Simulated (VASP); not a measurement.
Calculation: LDA (Ceperley-Alder, Perdew-Zunger), VASP's LDA PAW potentials (set 64) (plane waves; VASP).

VASP ran on this input.

**KPOINTS**
```
kpoints
0
Gamma
9 9 9
```

**INCAR**
```
! general
SYSTEM  = Sn
PREC    = Accurate
ENCUT   = 400
LREAL   = .False.
LASPH   = .True.

! electronic loop
EDIFF   = 1E-6
NELM    = 100
ALGO    = Normal
LMAXMIX = 4

! smearing
ISMEAR  = 1
SIGMA   = 0.1

! ions
IBRION  = 2
NSW     = 60
ISIF    = 3
EDIFFG  = -0.01

! output
LWAVE   = .False.
LCHARG  = .False.
```

### POSCAR
```
Sn
1
   -0.0000000000     3.2382600529     3.2382600529
    3.2382600529     0.0000000000     3.2382600529
    3.2382600529     3.2382600529     0.0000000000
Sn
2
Direct
  0.0000000000   0.0000000000   0.0000000000
  0.2500000000   0.2500000000   0.2500000000
```

POTCAR, in this order: Sn_d (LDA.64 set). Program: vasp_std.

Unless said otherwise, spin-orbit coupling is left out, though it shifts the bands of the heavy elements here.

### Question
Predict the energy per atom (σ→0), band gap (on the k-mesh).

### Answer

```yaml
energy per atom (σ→0): -431.2 kJ/mol of atoms
band gap (on the k-mesh): none (metal, semimetal or under 0.01 eV)
```

### OSZICAR
```
...
DAV:   5    -0.906694982203E+01   -0.23352E-01   -0.23352E-01  1738   0.513E+00    0.335E+00
DAV:   6    -0.898033848830E+01    0.86611E-01   -0.43667E-02  1408   0.258E+00    0.190E+00
DAV:   7    -0.893668038082E+01    0.43658E-01   -0.76340E-02  1286   0.253E+00    0.150E-01
DAV:   8    -0.893721804137E+01   -0.53766E-03   -0.47705E-03  1408   0.854E-01    0.664E-02
DAV:   9    -0.893732109329E+01   -0.10305E-03   -0.18136E-04  1618   0.111E-01    0.232E-02
DAV:  10    -0.893731619741E+01    0.48959E-05   -0.27878E-05  1614   0.640E-02    0.591E-03
DAV:  11    -0.893731667821E+01   -0.48080E-06   -0.13087E-06  1004   0.879E-03
   1 F= -.89373167E+01 E0= -.89372876E+01  d E =-.893732E+01
```

The compound is Sn in the diamond structure, grey tin, stable below 13 °C. It was relaxed first. The start is the result of an earlier pass.
